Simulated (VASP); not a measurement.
These are PBE GGA, VASP's PBE PAW potentials (set 64) (plane waves; VASP) values and carry that method's errors.

VASP ran on this input.

**POSCAR**
```
NaCl
3.9501930
  0.0000000000   0.6928312110   0.7210997032
  0.7343481698   0.0000000000   0.7210997032
  0.7343481698   0.6928312110   0.0000000000
Na Cl
1 1
Cart
  0.0000000000   0.0000000000   0.0000000000
  0.7584480081   0.6928312110   0.7210997032
```

**KPOINTS**
```
Regular mesh
0
gamma
7 7 7
```

**INCAR**
```
NELM = 100
ISIF = 2
EDIFF = 1E-6   ! SCF stop (eV)
SIGMA = 0.05   ! width (eV)
ALGO = Normal   ! blocked Davidson
ENCUT = 400
PREC = Accurate
LCHARG = .FALSE.
SYSTEM = NaCl
LASPH = .TRUE.   ! aspherical one-centre terms
ISMEAR = 0
LREAL = .FALSE.   ! projection in real space or not
GGA = PE
LWAVE = .FALSE.
```

POTCAR, in this order: Na_pv Cl (PBE.64 set). Program: vasp_std.

The resulting files:

**OSZICAR**
```
       N       E                     dE             d eps       ncg     rms          rms(c)
DAV:   1     0.872739030849E+02    0.87274E+02   -0.65846E+03  1441   0.106E+03
DAV:   2     0.428455844450E+00   -0.86845E+02   -0.80419E+02  1600   0.252E+02
DAV:   3    -0.681664753256E+01   -0.72451E+01   -0.72050E+01  1687   0.765E+01
DAV:   4    -0.696118844453E+01   -0.14454E+00   -0.14443E+00  1570   0.120E+01
DAV:   5    -0.696473602309E+01   -0.35476E-02   -0.35472E-02  1917   0.180E+00    0.213E+00
DAV:   6    -0.676830866142E+01    0.19643E+00   -0.39627E-01  1622   0.420E+00    0.160E+00
DAV:   7    -0.675612714853E+01    0.12182E-01   -0.92946E-02  1761   0.204E+00    0.108E+00
DAV:   8    -0.676188630561E+01   -0.57592E-02   -0.97292E-03  1483   0.104E+00    0.244E-01
DAV:   9    -0.676183414982E+01    0.52156E-04   -0.20128E-04  1741   0.138E-01    0.132E-01
DAV:  10    -0.676199777152E+01   -0.16362E-03   -0.32868E-04  1483   0.163E-01    0.477E-02
DAV:  11    -0.676198997166E+01    0.77999E-05   -0.17243E-05  1675   0.429E-02    0.102E-02
DAV:  12    -0.676198992994E+01    0.41724E-07   -0.13056E-06  1507   0.123E-02
   1 F= -.67619899E+01 E0= -.67619899E+01  d E =-.471491E-19
```

**OUTCAR**
```
------------------------ aborting loop because EDIFF is reached ----------------------------------------
  FORCE on cell =-STRESS in cart. coord.  units (eV):
  Direction    XX          YY          ZZ          XY          YZ          ZX
  --------------------------------------------------------------------------------------
  Total       -0.0722217      0.5466358      0.0240728      0.0000000      0.0000000      0.0000000
  in kB       -2.5584011     19.3641733      0.8527599      0.0000000      0.0000000      0.0000000
  external PRESSURE =       5.8861774 kB  Pullay stress =       0.0000000 kB
  volume of cell :       45.23
      direct lattice vectors                 reciprocal lattice vectors
     0.000000000  2.736817000  2.848483000    -0.172365234  0.182693984  0.175532029
     2.900817000  0.000000000  2.848483000     0.172365234 -0.182693984  0.175532029
     2.900817000  2.736817000  0.000000000     0.172365234  0.182693984 -0.175532029
  FREE ENERGIE OF THE ION-ELECTRON SYSTEM (eV)
  ---------------------------------------------------
  free  energy   TOTEN  =        -6.7619899299 eV

  energy  without entropy=       -6.7619899299  energy(sigma->0) =       -6.76198993
```
(Selected blocks of OUTCAR.)

The compound is NaCl in the rock salt structure. The cell was not relaxed at this level, atoms are displaced from their ideal sites.
